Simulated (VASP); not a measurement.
# How plane-wave cutoff and number of MPI ranks change a VASP run on Sb2Pt (Geversite)

Aim: find what the plane-wave cutoff and number of MPI ranks change for Sb2Pt (Geversite), and what they cost. The series runs use PBE. The plane-wave cutoff tried: ENCUT = 140; ENCUT = 170; ENCUT = 210; ENCUT = 230; ENCUT = 260; ENCUT = 300; ENCUT = 370; ENCUT = 460. The number of MPI ranks tried: 1 ranks; 2 ranks; 4 ranks; 8 ranks. The start is a cell from a database of measured crystal structures.

Method: PBE; plane waves and PAW (Sb, Pt), in VASP 6.6.1.

### Step 1. Starting point

Symmetry: Pa-3, No. 205, cubic system. The conventional cell has a = 6.442 Å, b = 6.442 Å, c = 6.442 Å, α = 90.00°, β = 90.00°, γ = 90.00°. Nearest to Sb lie 3 Pt at 2.67 Å and 1 Sb at 2.78 Å. Nearest to Pt lie 6 Sb at 2.67 Å. Farther neighbours are not listed.

Coordinates:

```
Sb Pt
1.0
     6.44230    0.00000    0.00000
     0.00000    6.44230    0.00000
     0.00000    0.00000    6.44230
Sb Pt
8 4
Direct
  0.37530 0.37530 0.37530
  0.12470 0.62470 0.87530
  0.87530 0.12470 0.62470
  0.62470 0.87530 0.12470
  0.62470 0.62470 0.62470
  0.87530 0.37530 0.12470
  0.12470 0.87530 0.37530
  0.37530 0.12470 0.87530
  0.00000 0.00000 0.00000
  0.50000 0.00000 0.50000
  0.50000 0.50000 0.00000
  0.00000 0.50000 0.50000
```

### Step 2. Plane-wave cutoff: ENCUT = 140

The basis grows with ENCUT, and energy and stress both move with it. PBE, the usual starting point, adds the gradient of the density.

Input file INCAR:

```
SYSTEM = Sb2Pt
PREC = Accurate
ENCUT = 140
EDIFF = 1E-06
NELM = 100
ISMEAR = -1
SIGMA = 0.05
LREAL = .FALSE.
ALGO = Normal
GGA = PE
NBANDS = 52
LASPH = .TRUE.
LORBIT = 11
LWAVE = .FALSE.
LCHARG = .FALSE.
KPAR = 2
NCORE = 4
ISIF = 2
```

Input file POSCAR:

```
Sb2Pt
1.0
    6.4423000000      0.0000000000      0.0000000000
    0.0000000000      6.4423000000      0.0000000000
    0.0000000000      0.0000000000      6.4423000000
Sb Pt
8 4
Direct
    0.3753000000      0.3753000000      0.3753000000
    0.1247000000      0.6247000000      0.8753000000
    0.8753000000      0.1247000000      0.6247000000
    0.6247000000      0.8753000000      0.1247000000
    0.6247000000      0.6247000000      0.6247000000
    0.8753000000      0.3753000000      0.1247000000
    0.1247000000      0.8753000000      0.3753000000
    0.3753000000      0.1247000000      0.8753000000
    0.0000000000      0.0000000000      0.0000000000
    0.5000000000      0.0000000000      0.5000000000
    0.5000000000      0.5000000000      0.0000000000
    0.0000000000      0.5000000000      0.5000000000
```

Input file KPOINTS:

```
Automatic mesh
0
Gamma
3 3 3
0 0 0
```

PAW data sets: Sb and Pt (PBE family, release 64).

Launch:

```
mpirun -np 8 vasp_std
```

Output:

```text
[banner, memory and clock lines left out]
running    8 mpi-ranks, on    1 nodes
 distrk:  each k-point on    4 cores,    2 groups
 distr:  one band on    4 cores,    1 groups

 POSCAR found type information on POSCAR SbPt
 POSCAR found :  2 types and      12 ions
 LDA part: xc-table for (Slater+PW92), standard interpolation
 POSCAR, INCAR and KPOINTS ok, starting setup
 FFT: planning ... GRIDC
 FFT: planning ... GRID_SOFT
 FFT: planning ... GRID
 WAVECAR not read
 entering main loop
       N       E                     dE             d eps       ncg     rms          rms(c)
DAV:   1     0.166211693688E+03    0.16621E+03   -0.13837E+04   416   0.439E+02
DAV:   2    -0.581036259260E+02   -0.22432E+03   -0.21408E+03   516   0.138E+02
DAV:   3    -0.682498171654E+02   -0.10146E+02   -0.99376E+01   480   0.298E+01
DAV:   4    -0.684162597875E+02   -0.16644E+00   -0.16507E+00   496   0.375E+00
DAV:   5    -0.684207000817E+02   -0.44403E-02   -0.44378E-02   472   0.538E-01    0.729E+01
DAV:   6    -0.613229594112E+02    0.70977E+01   -0.36857E+01   448   0.275E+01    0.169E+01
DAV:   7    -0.600034636403E+02    0.13195E+01   -0.58036E+00   448   0.104E+01    0.150E+01
DAV:   8    -0.597382482144E+02    0.26522E+00   -0.73199E-01   488   0.292E+00    0.210E+00
DAV:   9    -0.597160458167E+02    0.22202E-01   -0.10841E-01   448   0.152E+00    0.805E-01
DAV:  10    -0.597164146900E+02   -0.36887E-03   -0.93654E-03   488   0.315E-01    0.372E-01
DAV:  11    -0.597164259079E+02   -0.11218E-04   -0.27613E-04   496   0.555E-02    0.152E-01
DAV:  12    -0.597163864187E+02    0.39489E-04   -0.21038E-04   480   0.658E-02    0.112E-02
DAV:  13    -0.597163875240E+02   -0.11054E-05   -0.15393E-05   488   0.140E-02    0.172E-02
DAV:  14    -0.597163869581E+02    0.56590E-06   -0.57903E-07   256   0.271E-03
   1 F= -.59716387E+02 E0= -.59702823E+02  d E =-.271270E-01
```

The job ended after 6.4 s (8 MPI ranks of Intel Xeon Platinum 8375C at 2.90GHz (Ice Lake), shared host; peak memory 0.91 GiB; 44 s of CPU time).

Lines that name or quote the potential files are left out of all logs, and their timing lines are given in words.

OUTCAR, selected parts (step 2):

```text
ion  position               nearest neighbor table
   1  0.375  0.375  0.375-  10 2.67  11 2.67  12 2.67   5 2.78   6 3.60   7 3.60   8 3.60   8 3.60
                             7 3.60   6 3.60
   2  0.125  0.625  0.875-   9 2.67  11 2.67  12 2.67   6 2.78   5 3.60   7 3.60   8 3.60   7 3.60
                             8 3.60   5 3.60
   3  0.875  0.125  0.625-   9 2.67  10 2.67  12 2.67   7 2.78   6 3.60   5 3.60   8 3.60   6 3.60
                             5 3.60   8 3.60
   4  0.625  0.875  0.125-   9 2.67  10 2.67  11 2.67   8 2.78   6 3.60   7 3.60   5 3.60   5 3.60
                             6 3.60   7 3.60
   5  0.625  0.625  0.625-  10 2.67  11 2.67  12 2.67   1 2.78   2 3.60   3 3.60   4 3.60   4 3.60
                             3 3.60   2 3.60
   6  0.875  0.375  0.125-   9 2.67  11 2.67  12 2.67   2 2.78   1 3.60   3 3.60   4 3.60   3 3.60
                             4 3.60   1 3.60
   7  0.125  0.875  0.375-   9 2.67  10 2.67  12 2.67   3 2.78   2 3.60   1 3.60   4 3.60   2 3.60
                             1 3.60   4 3.60
   8  0.375  0.125  0.875-   9 2.67  10 2.67  11 2.67   4 2.78   2 3.60   3 3.60   1 3.60   1 3.60
                             2 3.60   3 3.60
   9  0.000  0.000  0.000-   2 2.67   3 2.67   4 2.67   6 2.67   7 2.67   8 2.67
  10  0.500  0.000  0.500-   1 2.67   3 2.67   4 2.67   5 2.67   7 2.67   8 2.67
  11  0.500  0.500  0.000-   1 2.67   2 2.67   4 2.67   5 2.67   6 2.67   8 2.67
  12  0.000  0.500  0.500-   1 2.67   2 2.67   3 2.67   5 2.67   6 2.67   7 2.67

  LATTYP: Found a simple cubic cell.
 ALAT       =     6.4423000000

 Subroutine GETGRP returns: Found 24 space group operations
 (whereof  6 operations were pure point group operations)

The static configuration has the point symmetry S_6 .
 The point group associated with its full space group is T_h .

 Found      4 irreducible k-points:

   k-points           NKPTS =      4   k-points in BZ     NKDIM =      4   number of bands    NBANDS=     52

   dimension x,y,z NGX =    28 NGY =   28 NGZ =   28
   dimension x,y,z NGXF=    56 NGYF=   56 NGZF=   56

   ENCUT  =  140.0 eV  10.29 Ry    3.21 a.u.   6.22  6.22  6.22*2*pi/ulx,y,z

   NELECT =      80.0000    total number of electrons

 k-points in reciprocal lattice and weights: Automatic mesh
   0.00000000  0.00000000  0.00000000       0.037
   0.33333333  0.00000000  0.00000000       0.222
   0.33333333  0.33333333  0.00000000       0.444
   0.33333333  0.33333333  0.33333333       0.296

 average (electrostatic) potential at core
       1 -83.5192       2 -83.5192       3 -83.5192       4 -83.5192       5 -83.5192
       6 -83.5192       7 -83.5192       8 -83.5192       9 -67.5298      10 -67.5298
      11 -67.5298      12 -67.5298

 E-fermi :   9.4610

 k-point     1 :       0.0000    0.0000    0.0000
  band No.  band energies     occupation
    ...
     39       8.8496      1.99999
     40       8.8496      1.99999
     41       9.1975      1.98976
     42       9.1975      1.98976
     43       9.1975      1.98976
     44      10.3371      0.00000
     45      12.6375      0.00000
     46      12.6375      0.00000
     47      12.6375      0.00000
     48      13.8314      0.00000
    ...

 k-point     2 :       0.3333    0.0000    0.0000
  band No.  band energies     occupation
    ...
     36       7.4629      2.00000
     37       8.1313      2.00000
     38       8.1904      2.00000
     39       8.5999      2.00000
     40       9.1069      1.99832
     41       9.7484      0.00635
     42       9.8605      0.00068
     43       9.9905      0.00005
     44      10.9038      0.00000
     45      11.8043      0.00000
    ...

 k-point     3 :       0.3333    0.3333    0.0000
  band No.  band energies     occupation
    ...
     36       7.9881      2.00000
     37       8.0870      2.00000
     38       8.3181      2.00000
     39       8.6284      2.00000
     40       9.4069      1.49336
     41      10.1890      0.00000
     42      10.2375      0.00000
     43      10.7496      0.00000
     44      11.0872      0.00000
     45      11.3327      0.00000
    ...

  Total     -109.6625284   -109.6625284   -109.6625284      0.0000000      0.0000000     -0.0000000
  in kB     -657.1219930   -657.1219930   -657.1219930      0.0000000      0.0000000     -0.0000000
  external PRESSURE =    -657.1219930 kB  Pullay stress =       0.0000000 kB

  energy-cutoff  :      140.00
  volume of cell :      267.38
      direct lattice vectors                 reciprocal lattice vectors
     6.442300000  0.000000000  0.000000000     0.155224066  0.000000000  0.000000000
     0.000000000  6.442300000  0.000000000     0.000000000  0.155224066  0.000000000
     0.000000000  0.000000000  6.442300000     0.000000000  0.000000000  0.155224066

 POSITION                                       TOTAL-FORCE (eV/Angst)
 -----------------------------------------------------------------------------------
      2.41780      2.41780      2.41780        -0.079938     -0.079938     -0.079938
      0.80335      4.02450      5.63895         0.079938      0.079938     -0.079938
      5.63895      0.80335      4.02450        -0.079938      0.079938      0.079938
      4.02450      5.63895      0.80335         0.079938     -0.079938      0.079938
      4.02450      4.02450      4.02450         0.079938      0.079938      0.079938
      5.63895      2.41780      0.80335        -0.079938     -0.079938      0.079938
      0.80335      5.63895      2.41780         0.079938     -0.079938     -0.079938
      2.41780      0.80335      5.63895        -0.079938      0.079938     -0.079938
      0.00000      0.00000      0.00000         0.000000     -0.000000      0.000000
      3.22115      0.00000      3.22115         0.000000     -0.000000      0.000000
      3.22115      3.22115      0.00000         0.000000     -0.000000      0.000000
      0.00000      3.22115      3.22115         0.000000     -0.000000      0.000000
 -----------------------------------------------------------------------------------
    total drift:                                0.000000      0.000000      0.000000

  FREE ENERGIE OF THE ION-ELECTRON SYSTEM (eV)
  ---------------------------------------------------
  free  energy   TOTEN  =       -59.7163869581 eV

  energy  without entropy=      -59.6892599145  energy(sigma->0) =      -59.70282344

 total charge
# of ion       s       p       d       tot
------------------------------------------
    1        1.158   1.250   0.074   2.482
    2        1.158   1.250   0.074   2.482
    3        1.158   1.250   0.074   2.482
    4        1.158   1.250   0.074   2.482
    5        1.158   1.250   0.074   2.482
    6        1.158   1.250   0.074   2.482
    7        1.158   1.250   0.074   2.482
    8        1.158   1.250   0.074   2.482
    9        0.683   0.747   8.997  10.427
   10        0.683   0.747   8.997  10.427
   11        0.683   0.747   8.997  10.427
   12        0.683   0.747   8.997  10.427
--------------------------------------------------
tot         11.993  12.988  36.582  61.563

[... 1 further part left out ...]
```

The k-mesh is coarse for a metal.

This step gave:

- SCF cycles: 14
- electrons: 80
- bands: 52
- irreducible k-points: 4
- symmetry operations: 24
- free energy (TOTEN): -59.7164 eV
- energy at zero smearing: -59.7028 eV
- Fermi energy: 9.461 eV
- pressure: -65.71 GPa
- metallic, judged on the points sampled: yes

The series starts at -4.9752 eV an atom and -65.71 GPa, after 14 cycles in 6.4 s.

### Step 3. Plane-wave cutoff: ENCUT = 170

Changes to INCAR since step 2:

```diff
@@ -2,3 +2,3 @@
 PREC = Accurate
-ENCUT = 140
+ENCUT = 170
 EDIFF = 1E-06
```

POSCAR is that of step 2.

KPOINTS is that of step 2.

Launch:

```
mpirun -np 8 vasp_std
```

Output:

```text
[... set-up lines as in an earlier step ...]
 entering main loop
       N       E                     dE             d eps       ncg     rms          rms(c)
DAV:   1     0.209562380214E+03    0.20956E+03   -0.15792E+04   416   0.516E+02
DAV:   2    -0.522333414719E+02   -0.26180E+03   -0.24746E+03   500   0.154E+02
DAV:   3    -0.655046160380E+02   -0.13271E+02   -0.12948E+02   504   0.357E+01
DAV:   4    -0.657078308767E+02   -0.20321E+00   -0.20186E+00   488   0.453E+00
[...]
DAV:  11    -0.622002900469E+02   -0.11142E-03   -0.15723E-04   504   0.501E-02    0.721E-02
DAV:  12    -0.622002763198E+02    0.13727E-04   -0.52878E-05   480   0.360E-02    0.178E-02
DAV:  13    -0.622002768532E+02   -0.53340E-06   -0.93043E-06   460   0.102E-02
   1 F= -.62200277E+02 E0= -.62186089E+02  d E =-.283755E-01
```

The job ended after 8.2 s (8 MPI ranks; peak memory 0.89 GiB; 59 s of CPU time).

From OUTCAR (step 3):

```text
  Total      -28.9650289    -28.9650289    -28.9650289      0.0000000      0.0000000     -0.0000000
  in kB     -173.5648249   -173.5648249   -173.5648249      0.0000000      0.0000000     -0.0000000
  external PRESSURE =    -173.5648249 kB  Pullay stress =       0.0000000 kB

 POSITION                                       TOTAL-FORCE (eV/Angst)
 -----------------------------------------------------------------------------------
      2.41780      2.41780      2.41780        -0.089523     -0.089523     -0.089523
      0.80335      4.02450      5.63895         0.089523      0.089523     -0.089523
      5.63895      0.80335      4.02450        -0.089523      0.089523      0.089523
      4.02450      5.63895      0.80335         0.089523     -0.089523      0.089523
      4.02450      4.02450      4.02450         0.089523      0.089523      0.089523
      5.63895      2.41780      0.80335        -0.089523     -0.089523      0.089523
      0.80335      5.63895      2.41780         0.089523     -0.089523     -0.089523
      2.41780      0.80335      5.63895        -0.089523      0.089523     -0.089523
      0.00000      0.00000      0.00000        -0.000000      0.000000     -0.000000
      3.22115      0.00000      3.22115        -0.000000      0.000000     -0.000000
      3.22115      3.22115      0.00000        -0.000000      0.000000     -0.000000
      0.00000      3.22115      3.22115        -0.000000      0.000000     -0.000000
 -----------------------------------------------------------------------------------
    total drift:                                0.000000      0.000000      0.000000

  FREE ENERGIE OF THE ION-ELECTRON SYSTEM (eV)
  ---------------------------------------------------
  free  energy   TOTEN  =       -62.2002768532 eV

  energy  without entropy=      -62.1719013605  energy(sigma->0) =      -62.18608911

[... 1 part as in an earlier step ...]

[... 2 further parts left out ...]
[key lines of the parts left out:]
E-fermi :   9.4532
```

Against the run before the energy moves by -206.94 meV an atom and the pressure by +48.36 GPa, after 13 cycles in 8.2 s.

### Step 4. Plane-wave cutoff: ENCUT = 210

Changes to INCAR since step 3:

```diff
@@ -2,3 +2,3 @@
 PREC = Accurate
-ENCUT = 170
+ENCUT = 210
 EDIFF = 1E-06
```

POSCAR is that of step 3.

KPOINTS is that of step 3.

Launch:

```
mpirun -np 8 vasp_std
```

Output:

```text
[... set-up lines as in an earlier step ...]
 entering main loop
       N       E                     dE             d eps       ncg     rms          rms(c)
DAV:   1     0.246521001833E+03    0.24652E+03   -0.18092E+04   440   0.616E+02
DAV:   2    -0.491357818984E+02   -0.29566E+03   -0.28208E+03   496   0.168E+02
DAV:   3    -0.646164471895E+02   -0.15481E+02   -0.15060E+02   504   0.402E+01
DAV:   4    -0.649100869182E+02   -0.29364E+00   -0.29117E+00   488   0.569E+00
[...]
DAV:  11    -0.627316552931E+02   -0.23205E-04   -0.28100E-04   488   0.782E-02    0.506E-02
DAV:  12    -0.627316348688E+02    0.20424E-04   -0.55451E-05   496   0.409E-02    0.210E-02
DAV:  13    -0.627316349773E+02   -0.10848E-06   -0.69433E-06   436   0.840E-03
   1 F= -.62731635E+02 E0= -.62717442E+02  d E =-.283857E-01
```

Wall time 6.6 s (8 MPI ranks); peak memory 0.97 GiB; 47 s of CPU time.

OUTCAR, selected parts (step 4):

```text
  Total        3.8872190      3.8872190      3.8872190      0.0000000      0.0000000     -0.0000000
  in kB       23.2930715     23.2930715     23.2930715      0.0000000      0.0000000     -0.0000000
  external PRESSURE =      23.2930715 kB  Pullay stress =       0.0000000 kB

 POSITION                                       TOTAL-FORCE (eV/Angst)
 -----------------------------------------------------------------------------------
      2.41780      2.41780      2.41780        -0.070882     -0.070882     -0.070882
      0.80335      4.02450      5.63895         0.070882      0.070882     -0.070882
      5.63895      0.80335      4.02450        -0.070882      0.070882      0.070882
      4.02450      5.63895      0.80335         0.070882     -0.070882      0.070882
      4.02450      4.02450      4.02450         0.070882      0.070882      0.070882
      5.63895      2.41780      0.80335        -0.070882     -0.070882      0.070882
      0.80335      5.63895      2.41780         0.070882     -0.070882     -0.070882
      2.41780      0.80335      5.63895        -0.070882      0.070882     -0.070882
      0.00000      0.00000      0.00000         0.000000      0.000000     -0.000000
      3.22115      0.00000      3.22115         0.000000      0.000000     -0.000000
      3.22115      3.22115      0.00000         0.000000      0.000000     -0.000000
      0.00000      3.22115      3.22115         0.000000      0.000000     -0.000000
 -----------------------------------------------------------------------------------
    total drift:                                0.000000      0.000000     -0.000000

  FREE ENERGIE OF THE ION-ELECTRON SYSTEM (eV)
  ---------------------------------------------------
  free  energy   TOTEN  =       -62.7316349773 eV

  energy  without entropy=      -62.7032492449  energy(sigma->0) =      -62.71744211

[... 1 part as in an earlier step ...]

[... 2 further parts left out ...]
[key lines of the parts left out:]
E-fermi :   9.4455
```

Against the run before the energy moves by -44.28 meV an atom and the pressure by +19.69 GPa, after 13 cycles in 6.6 s.

(Continued in part 2 of 3.)

[Lines on the potential files, build, host, timing and source positions are cut from VASP's logs without a mark.]

[Logs are printed without paths, hosts, clocks, repeated set-up lines and the standing remarks that a program may print on its own settings, such as how far it seeks lower states.]

[Hosts, paths, dates, database ids (printed as entryN), source tags and the programs' standing remarks are cut or masked in the printed files.]

[A measured line is paired with the nearest computed mode of its activity, which favours agreement.]

[In band tables of VASP the shares of atoms and orbitals are scaled to a sum of 1 inside the atoms' spheres.]
